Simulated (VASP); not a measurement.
Method: PBE GGA, VASP's PBE PAW potentials (set 64) (plane waves; VASP 6.6.1).

VASP ran on this input.

File KPOINTS:
```
K-points
0
gamma
  5 5 1
```

**INCAR**
```
ALGO  =  Normal
EDIFF  =  1E-6
ENCUT  =  300
GGA  =  PE
ISIF  =  2
ISMEAR  =  -1
LASPH  =  .TRUE.
LCHARG  =  .FALSE.
LMAXMIX  =  4
LREAL  =  .FALSE.
LWAVE  =  .FALSE.
NELM  =  100
PREC  =  Accurate
SIGMA  =  0.136
SYSTEM  =  InSe
```

**POSCAR**
```
InSe
1
    4.2175300000     0.0000000000     0.0000000000
   -2.1087650000     3.6524880000     0.0000000000
    0.0000000000     0.0000000000    19.4062830000
In Se
2 2
Direct
  0.6666670000   0.3333330000   0.4258490000
  0.6666670000   0.3333330000   0.5741510000
  0.3333330000   0.6666670000   0.3607080000
  0.3333330000   0.6666670000   0.6392920000
```

POTCAR, in this order: In_d Se (PBE.64 set). Program: vasp_std.

The resulting files:

OSZICAR:
```
       N       E                     dE             d eps       ncg     rms          rms(c)
DAV:   1     0.250324622984E+03    0.25032E+03   -0.12950E+04   262   0.945E+02
DAV:   2     0.104608235888E+02   -0.23986E+03   -0.23791E+03   279   0.295E+02
DAV:   3    -0.138792300652E+02   -0.24340E+02   -0.24240E+02   287   0.116E+02
DAV:   4    -0.146021923118E+02   -0.72296E+00   -0.72249E+00   273   0.244E+01
DAV:   5    -0.146297523362E+02   -0.27560E-01   -0.27559E-01   366   0.364E+00    0.558E+00
DAV:   6    -0.141229765232E+02    0.50678E+00   -0.12607E+00   297   0.164E+01    0.348E+00
DAV:   7    -0.141217129336E+02    0.12636E-02   -0.45850E-01   329   0.406E+00    0.109E+00
DAV:   8    -0.141196409682E+02    0.20720E-02   -0.35371E-02   336   0.211E+00    0.492E-01
DAV:   9    -0.141210264874E+02   -0.13855E-02   -0.66212E-03   303   0.574E-01    0.134E-01
DAV:  10    -0.141211389810E+02   -0.11249E-03   -0.37217E-04   333   0.141E-01    0.799E-02
DAV:  11    -0.141213878035E+02   -0.24882E-03   -0.35012E-04   262   0.127E-01    0.295E-02
DAV:  12    -0.141213903908E+02   -0.25874E-05   -0.24178E-05   356   0.505E-02    0.133E-02
DAV:  13    -0.141214402726E+02   -0.49882E-04   -0.29767E-05   265   0.306E-02    0.770E-03
DAV:  14    -0.141214670035E+02   -0.26731E-04   -0.70855E-06   218   0.247E-02    0.420E-03
DAV:  15    -0.141215216894E+02   -0.54686E-04   -0.57413E-06   218   0.166E-02    0.293E-03
DAV:  16    -0.141215450633E+02   -0.23374E-04   -0.15069E-06   214   0.102E-02    0.161E-03
DAV:  17    -0.141215616796E+02   -0.16616E-04   -0.67062E-07   164   0.477E-03    0.116E-03
DAV:  18    -0.141215716337E+02   -0.99541E-05   -0.27528E-07   192   0.330E-03    0.671E-04
DAV:  19    -0.141215764515E+02   -0.48178E-05   -0.13644E-07   171   0.267E-03    0.389E-04
DAV:  20    -0.141215782616E+02   -0.18101E-05   -0.47879E-08   178   0.130E-03    0.182E-04
DAV:  21    -0.141215787078E+02   -0.44623E-06   -0.16937E-08   164   0.109E-03
   1 F= -.14121579E+02 E0= -.14118431E+02  d E =-.629636E-02
```

**OUTCAR**
```
------------------------ aborting loop because EDIFF is reached ----------------------------------------
  FORCE on cell =-STRESS in cart. coord.  units (eV):
  Direction    XX          YY          ZZ          XY          YZ          ZX
  --------------------------------------------------------------------------------------
  Total       -2.4903047     -2.4903045     -1.5668351      0.0000000      0.0000000     -0.0000000
  in kB      -13.3466948    -13.3466939     -8.3973939      0.0000000      0.0000000     -0.0000000
  external PRESSURE =     -11.6969276 kB  Pullay stress =       0.0000000 kB
  volume of cell :      298.94
      direct lattice vectors                 reciprocal lattice vectors
     4.217530000  0.000000000  0.000000000     0.237105604  0.136892989  0.000000000
    -2.108765000  3.652488000  0.000000000     0.000000000  0.273785978  0.000000000
     0.000000000  0.000000000 19.406283000     0.000000000  0.000000000  0.051529703
 POSITION                                       TOTAL-FORCE (eV/Angst)
 -----------------------------------------------------------------------------------
      2.10877      1.21749      8.26415         0.000000      0.000000     -0.134059
      2.10877      1.21749     11.14214         0.000000      0.000000      0.134059
     -0.00000      2.43499      7.00000        -0.000000     -0.000000      0.326920
     -0.00000      2.43499     12.40628        -0.000000     -0.000000     -0.326920
 -----------------------------------------------------------------------------------
    total drift:                               -0.000378      0.000219      0.000000
  FREE ENERGIE OF THE ION-ELECTRON SYSTEM (eV)
  ---------------------------------------------------
  free  energy   TOTEN  =       -14.1215787078 eV

  energy  without entropy=      -14.1152823472  energy(sigma->0) =      -14.11843053
```
(Selected blocks of OUTCAR.)

At this cut-off the stress carries a Pulay error, which pulls relaxed volumes low. The cell holds a wide vacuum, so values per volume refer to the whole cell.

The cell is a sheet with vacuum, built from a generated structure.
